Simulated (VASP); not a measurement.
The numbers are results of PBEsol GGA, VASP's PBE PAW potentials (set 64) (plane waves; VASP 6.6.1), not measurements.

VASP ran on this input.

**KPOINTS**
```
Automatic mesh
0
Gamma
10 10 10
0 0 0
```

**INCAR**
```
! general
SYSTEM =GdS
PREC   =Accurate
ENCUT  =480
LREAL  =F
LASPH  =T

! electronic loop
EDIFF  =1E-7
NELM   =100
ALGO   =Normal
LMAXMIX=6

! smearing
ISMEAR =1
SIGMA  =0.1

! functional
GGA    =PS

! ions
IBRION =2
NSW    =30
ISIF   =2
EDIFFG =-0.01

! output
LWAVE  =F
LCHARG =F
```

**POSCAR**
```
GdS
1
    0.0000000000     2.7682656845     2.7682656845
    2.7682656845     0.0000000000     2.7682656845
    2.7682656845     2.7682656845     0.0000000000
Gd S
1 1
Direct
  0.0000000000   0.0000000000   0.0000000000
  0.5000000000   0.5000000000   0.5000000000
```

POTCAR, in this order: Gd_3 S (PBE.64 set). Program: vasp_std.

Output

### OSZICAR
```
       N       E                     dE             d eps       ncg     rms          rms(c)
DAV:   1     0.439446576694E+02    0.43945E+02   -0.63094E+03  1034   0.109E+03
DAV:   2    -0.111665707207E+02   -0.55111E+02   -0.52107E+02  1255   0.217E+02
DAV:   3    -0.137741848333E+02   -0.26076E+01   -0.25657E+01  1372   0.374E+01
DAV:   4    -0.138236836946E+02   -0.49499E-01   -0.48297E-01  1376   0.498E+00
DAV:   5    -0.138250147335E+02   -0.13310E-02   -0.12769E-02  1438   0.625E-01    0.235E+01
DAV:   6    -0.136848466712E+02    0.14017E+00   -0.43330E-01  1205   0.387E+00    0.152E+01
DAV:   7    -0.136924930472E+02   -0.76464E-02   -0.13031E-01  1518   0.255E+00    0.138E+00
DAV:   8    -0.136866957968E+02    0.57973E-02   -0.32248E-02  1196   0.114E+00    0.256E-01
DAV:   9    -0.136867466717E+02   -0.50875E-04   -0.13792E-03  1307   0.327E-01    0.167E-01
DAV:  10    -0.136867500706E+02   -0.33989E-05   -0.24062E-05  1393   0.430E-02    0.777E-02
DAV:  11    -0.136867518669E+02   -0.17963E-05   -0.98591E-06  1429   0.254E-02    0.437E-02
DAV:  12    -0.136867510383E+02    0.82859E-06   -0.12998E-06  1246   0.956E-03    0.128E-02
DAV:  13    -0.136867508550E+02    0.18331E-06   -0.49348E-07  1334   0.558E-03    0.119E-03
DAV:  14    -0.136867508726E+02   -0.17604E-07   -0.21146E-08   760   0.124E-03
   1 F= -.13686751E+02 E0= -.13686550E+02  d E =-.136868E+02
```

OUTCAR:
```
------------------------ aborting loop because EDIFF is reached ----------------------------------------
  FORCE on cell =-STRESS in cart. coord.  units (eV):
  Direction    XX          YY          ZZ          XY          YZ          ZX
  --------------------------------------------------------------------------------------
  Total       -0.4122809     -0.4122809     -0.4122809      0.0000000     -0.0000000      0.0000000
  in kB      -15.5686332    -15.5686332    -15.5686332      0.0000000     -0.0000000      0.0000000
  external PRESSURE =     -15.5686332 kB  Pullay stress =       0.0000000 kB
  volume of cell :       42.43
      direct lattice vectors                 reciprocal lattice vectors
     0.000000000  2.768265685  2.768265685    -0.180618502  0.180618502  0.180618502
     2.768265685  0.000000000  2.768265685     0.180618502 -0.180618502  0.180618502
     2.768265685  2.768265685  0.000000000     0.180618502  0.180618502 -0.180618502
  FREE ENERGIE OF THE ION-ELECTRON SYSTEM (eV)
  ---------------------------------------------------
  free  energy   TOTEN  =       -13.6867508726 eV

  energy  without entropy=      -13.6861496921  energy(sigma->0) =      -13.68655048

 reached required accuracy - stopping structural energy minimisation
```
(Selected blocks of OUTCAR.)

The 4f electrons are frozen in the core of the lanthanide potential, so 4f levels, which can set the real gap, and their magnetism are missing.

The structure comes from a computed database's GdS entry (Fm-3m); how it stands against other phases isn't given here. This cell was strained or had an atom moved on purpose. The electron count is odd and the run is not spin-polarised, which forces a metal.
